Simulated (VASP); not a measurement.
VASP runs on KMnF₃ (space group Pm-3m) share one base input (LDA (Ceperley-Alder, Perdew-Zunger), plane waves, VASP's LDA PAW potentials (set 64)) and change the settings named in each case.

**KPOINTS**
```
Automatic mesh
0
Gamma
4 4 4
0 0 0
```

POSCAR:
```
KMnF3
1
    4.1826800000     0.0000000000     0.0000000000
    0.0000000000     4.1826800000     0.0000000000
    0.0000000000     0.0000000000     4.1826800000
K Mn F
1 1 3
Direct
  0.5000000000   0.5000000000   0.5000000000
  0.0000000000   0.0000000000   0.0000000000
  0.5000000000   0.0000000000   0.0000000000
  0.0000000000   0.5000000000   0.0000000000
  0.0000000000   0.0000000000   0.5000000000
```

INCAR:
```
ALGO=Normal
EDIFF=1E-6
ENCUT=400
ISIF=2
ISMEAR=-1
ISPIN=2
LASPH=.TRUE.
LCHARG=.FALSE.
LMAXMIX=4
LORBIT=11
LREAL=.FALSE.
LWAVE=.FALSE.
NELM=100
PREC=Accurate
SIGMA=0.02
SYSTEM=KMnF3
```

POTCAR, in this order: K_sv Mn_pv F (LDA.64 set). Program: vasp_std. The INCAR's line for the spin-polarised start is left out here.

```csv
change,E(σ→0) (eV/atom),pressure (GPa),gap on the mesh (eV)
base run,-6.0697,-11.94,0.87
"GGA = PS, POTCAR K_sv Mn_pv F (PBE.64 set)",-5.8551,?,?
KPOINTS 2×2×2 Γ-centred mesh,-6.0726,-10.96,0.91
"LDAU = .TRUE., LDAUJ = 0 0 0, LDAUL = -1 2 -1, LDAUTYPE = 2, LDAUU = 0 1.0 0",-6.0238,?,?
```

### Question
What belongs in the gaps?

### Answer

- GGA = PS, POTCAR K_sv Mn_pv F (PBE.64 set), pressure (GPa): -7.80
- GGA = PS, POTCAR K_sv Mn_pv F (PBE.64 set), gap on the mesh (eV): 1.08
- LDAU = .TRUE., LDAUJ = 0 0 0, LDAUL = -1 2 -1, LDAUTYPE = 2, LDAUU = 0 1.0 0, pressure (GPa): -11.75
- LDAU = .TRUE., LDAUJ = 0 0 0, LDAUL = -1 2 -1, LDAUTYPE = 2, LDAUU = 0 1.0 0, gap on the mesh (eV): 1.22

Energies of different potentials or functionals have different zeros.  The run has a spin-polarised start. The cell holds one Mn, so the order is ferromagnetic. Other spin orders were not tried in this run. At 400 eV the pressure can carry a Pulay error.

Left out are runs that ran out of time, are held back, or changed the cell or the kind of run, fixed moments of cells without a moment, rows past the twelfth, gaps on odd meshes, pressures of charged cells and columns that move by less than the noise.

The structure comes from a computed database's KMnF3 entry (Pm-3m); how it stands against other phases isn't given here. The cell was not relaxed at this level.
